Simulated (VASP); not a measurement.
All values below come from PBE GGA, VASP's PBE PAW potentials (set 64) (plane waves; VASP).

The input files of a VASP run:

POSCAR:
```
Ga7InAs8
1
   -0.0000000000     5.7964362414     5.7964362414
    5.7964362414     0.0000000000     5.7964362414
    5.7964362414     5.7964362414     0.0000000000
Ga As In
7 8 1
Direct
  0.9996933629   0.9996933629   0.0003066371
  0.0000000000   1.0000000000   0.5000000000
  0.9996933629   0.5003066371   0.0003066371
  0.9996933629   0.5003066371   0.4996933629
  0.5003066371   0.9996933629   0.0003066371
  0.5003066371   0.9996933629   0.4996933629
  0.5003066371   0.5003066371   0.4996933629
  0.1249988901   0.1249988901   0.1250033296
  0.1249988901   0.1249988901   0.6249988901
  0.1110982606   0.6296339131   0.1296339131
  0.1249988901   0.6250033296   0.6249988901
  0.6296339131   0.1110982606   0.1296339131
  0.6250033296   0.1249988901   0.6249988901
  0.6296339131   0.6296339131   0.1296339131
  0.6296339131   0.6296339131   0.6110982606
  0.5000000000   0.5000000000   0.0000000000
```

INCAR:
```
LCHARG  =  .FALSE.
LWAVE  =  .FALSE.
NELM  =  100
SYSTEM  =  Ga7InAs8
LMAXMIX  =  4
EDIFFG  =  -0.02   # ionic stop
ISMEAR  =  1
IBRION  =  2   # conjugate gradients
LREAL  =  Auto
ALGO  =  Normal   # blocked Davidson
NSW  =  60
ENCUT  =  400
SIGMA  =  0.1   # width (eV)
EDIFF  =  1E-6   # SCF stop (eV)
PREC  =  Accurate
ISIF  =  3   # ions, shape and volume
GGA  =  PE   # PBE
LASPH  =  .TRUE.   # aspherical one-centre terms
```

### KPOINTS
```
Automatic mesh
0
Gamma
4 4 4
0 0 0
```

POTCAR, in this order: Ga_d As In_d (PBE.64 set). Program: vasp_std.

Output of the run:

OSZICAR:
```
       N       E                     dE             d eps       ncg     rms          rms(c)
DAV:   1     0.139963183882E+04    0.13996E+04   -0.53426E+04  1448   0.195E+03
DAV:   2     0.216003234154E+03   -0.11836E+04   -0.11476E+04  1480   0.567E+02
DAV:   3    -0.436402559096E+02   -0.25964E+03   -0.24471E+03  1648   0.197E+02
DAV:   4    -0.655410776129E+02   -0.21901E+02   -0.21496E+02  1672   0.555E+01
DAV:   5    -0.667146077745E+02   -0.11735E+01   -0.11667E+01  1864   0.140E+01    0.948E+00
DAV:   6    -0.655190150548E+02    0.11956E+01   -0.25643E+00  1908   0.118E+01    0.488E+00
DAV:   7    -0.654019389768E+02    0.11708E+00   -0.12719E+00  1808   0.340E+00    0.159E+00
DAV:   8    -0.654114718913E+02   -0.95329E-02   -0.22836E-01  1660   0.354E+00    0.458E-01
DAV:   9    -0.654119566814E+02   -0.48479E-03   -0.25477E-02  1600   0.162E+00    0.391E-01
DAV:  10    -0.654133563000E+02   -0.13996E-02   -0.61148E-03  1738   0.114E+00    0.206E-01
DAV:  11    -0.654138212203E+02   -0.46492E-03   -0.23620E-03  1576   0.422E-01    0.432E-02
DAV:  12    -0.654138378559E+02   -0.16636E-04   -0.66060E-04  2320   0.227E-01    0.518E-02
DAV:  13    -0.654138636187E+02   -0.25763E-04   -0.17166E-04  1552   0.789E-02    0.164E-02
DAV:  14    -0.654138678830E+02   -0.42643E-05   -0.29919E-05  1938   0.326E-02    0.860E-03
DAV:  15    -0.654138685807E+02   -0.69775E-06   -0.22314E-06  1152   0.306E-02
   1 F= -.65413869E+02 E0= -.65413589E+02  d E =-.654139E+02
       N       E                     dE             d eps       ncg     rms          rms(c)
DAV:   1    -0.654547801383E+02   -0.40912E-01   -0.74991E-01  1872   0.705E+00    0.120E+00
DAV:   2    -0.654244688945E+02    0.30311E-01   -0.10267E-01  1744   0.284E+00    0.543E-01
DAV:   3    -0.654163933739E+02    0.80755E-02   -0.18406E-02  1848   0.109E+00    0.115E-01
DAV:   4    -0.654158501098E+02    0.54326E-03   -0.38437E-03  1612   0.580E-01    0.646E-02
DAV:   5    -0.654158065855E+02    0.43524E-04   -0.53611E-04  1832   0.238E-01    0.507E-02
DAV:   6    -0.654157950958E+02    0.11490E-04   -0.16698E-04  2180   0.986E-02    0.905E-03
DAV:   7    -0.654157922977E+02    0.27981E-05   -0.72231E-05  1856   0.719E-02    0.637E-03
DAV:   8    -0.654157922097E+02    0.87995E-07   -0.68901E-06  1204   0.224E-02
   2 F= -.65415792E+02 E0= -.65415630E+02  d E =-.192363E-02
```

**OUTCAR**
```
------------------------ aborting loop because EDIFF is reached ----------------------------------------
  FORCE on cell =-STRESS in cart. coord.  units (eV):
  Direction    XX          YY          ZZ          XY          YZ          ZX
  --------------------------------------------------------------------------------------
  Total       -0.1403586     -0.1403586     -0.1403586     -0.0000000      0.0000000     -0.0000000
  in kB       -0.5739363     -0.5739363     -0.5739363     -0.0000000      0.0000000     -0.0000000
  external PRESSURE =      -0.5739363 kB  Pullay stress =       0.0000000 kB
  volume of cell :      391.82
      direct lattice vectors                 reciprocal lattice vectors
     0.000000000  5.807894078  5.807894078    -0.086089724  0.086089724  0.086089724
     5.807894078  0.000000000  5.807894078     0.086089724 -0.086089724  0.086089724
     5.807894078  5.807894078  0.000000000     0.086089724  0.086089724 -0.086089724
 POSITION                                       TOTAL-FORCE (eV/Angst)
 -----------------------------------------------------------------------------------
      5.80789      5.80789     11.61415         0.000000     -0.000000      0.015773
      2.90395      2.90395      0.00000         0.000000      0.000000     -0.000000
      2.90558      5.80789      8.71184        -0.015773     -0.000000     -0.000000
      5.80789      8.71020      8.71184         0.000000      0.015773     -0.000000
      5.80789      2.90558      8.71184         0.000000     -0.015773     -0.000000
      8.71020      5.80789      8.71184         0.015773     -0.000000     -0.000000
      5.80789      5.80789      5.80953         0.000000     -0.000000     -0.015773
      1.45192      1.45192      1.45202         0.000663      0.000663     -0.000663
      4.35597      4.35597      1.45202        -0.000663     -0.000663     -0.000663
      4.41049      1.39741      4.30135         0.003173     -0.003173     -0.003173
      7.25982      4.35597      4.35587         0.000663     -0.000663      0.000663
      1.39741      4.41049      4.30135        -0.003173      0.003173     -0.003173
      4.35597      7.25982      4.35587        -0.000663      0.000663      0.000663
      4.41049      4.41049      7.31443         0.003173      0.003173      0.003173
      7.20530      7.20530      7.31443        -0.003173     -0.003173      0.003173
      8.71184      8.71184      5.80789         0.000000     -0.000000     -0.000000
 -----------------------------------------------------------------------------------
    total drift:                                0.000023      0.000023      0.000023
  FREE ENERGIE OF THE ION-ELECTRON SYSTEM (eV)
  ---------------------------------------------------
  free  energy   TOTEN  =       -65.4157922097 eV

  energy  without entropy=      -65.4153067792  energy(sigma->0) =      -65.41563040

 reached required accuracy - stopping structural energy minimisation
```
(Selected blocks of OUTCAR.)

CONTCAR:
```
Ga7InAs8
   1.00000000000000
     0.0000000000000000    5.8078940776540584    5.8078940776540584
     5.8078940776540584    0.0000000000000000    5.8078940776540584
     5.8078940776540584    5.8078940776540584    0.0000000000000000
  Ga              As              In
     7     8     1
Direct
     0.9998591126743477    0.9998591126743477    0.0001408873256523
     0.0000000000000000    0.0000000000000000    0.5000000000000000
     0.9998591126743477    0.5001408873256523    0.0001408873256523
     0.9998591126743477    0.5001408873256523    0.4998591126743477
     0.5001408873256523    0.9998591126743477    0.0001408873256523
     0.5001408873256523    0.9998591126743477    0.4998591126743477
     0.5001408873256523    0.5001408873256523    0.4998591126743477
     0.1250043566020352    0.1250043566020352    0.1249869300938999
     0.1250043566020352    0.1250043566020352    0.6250043566020351
     0.1109071308490372    0.6296976230169894    0.1296976230169894
     0.1250043566020352    0.6249869300938998    0.6250043566020351
     0.6296976230169894    0.1109071308490372    0.1296976230169894
     0.6249869300938998    0.1250043566020352    0.6250043566020351
     0.6296976230169894    0.6296976230169894    0.1296976230169894
     0.6296976230169894    0.6296976230169894    0.6109071308490372
     0.5000000000000000    0.5000000000000000    1.0000000000000000
```

**OUTCAR**
```



 Fermi energy:         3.5560502092

 k-point     1 :       0.0000    0.0000    0.0000
  band No.  band energies     occupation
      1     -11.2806      2.00000
      2     -11.2806      2.00000
      3     -11.2806      2.00000
      4     -11.2579      2.00000
      5     -11.2522      2.00000
      6     -11.2522      2.00000
      7     -11.2522      2.00000
      8     -11.1977      2.00000
      9     -11.1977      2.00000
     10     -11.1977      2.00000
     11     -11.1854      2.00000
     12     -11.1854      2.00000
     13     -11.1850      2.00000
     14     -11.1850      2.00000
     15     -11.1850      2.00000
     16     -11.1774      2.00000
     17     -11.1774      2.00000
     18     -11.1774      2.00000
     19     -11.1602      2.00000
     20     -11.1602      2.00000
     21     -11.1602      2.00000
     22     -11.1573      2.00000
     23     -11.1573      2.00000
     24     -11.1508      2.00000
     25     -11.1433      2.00000
     26     -11.1433      2.00000
     27     -11.1358      2.00000
     28     -11.1358      2.00000
     29     -11.1358      2.00000
     30     -11.1311      2.00000
     31     -11.1311      2.00000
     32     -11.1311      2.00000
     33     -11.1295      2.00000
     34     -11.1257      2.00000
     35     -11.1257      2.00000
     36     -10.7233      2.00000
     37     -10.7233      2.00000
     38     -10.7233      2.00000
     39     -10.5941      2.00000
     40     -10.5941      2.00000
     41      -8.7143      2.00000
     42      -7.1523      2.00000
     43      -7.1523      2.00000
     44      -7.1523      2.00000
     45      -7.1388      2.00000
     46      -6.4975      2.00000
     47      -6.4975      2.00000
     48      -6.4975      2.00000
     49      -3.0364      2.00000
     50      -3.0364      2.00000
     51      -2.8827      2.00000
...
```

Unless said otherwise, spin-orbit coupling is left out, though it shifts the bands of the heavy elements here.
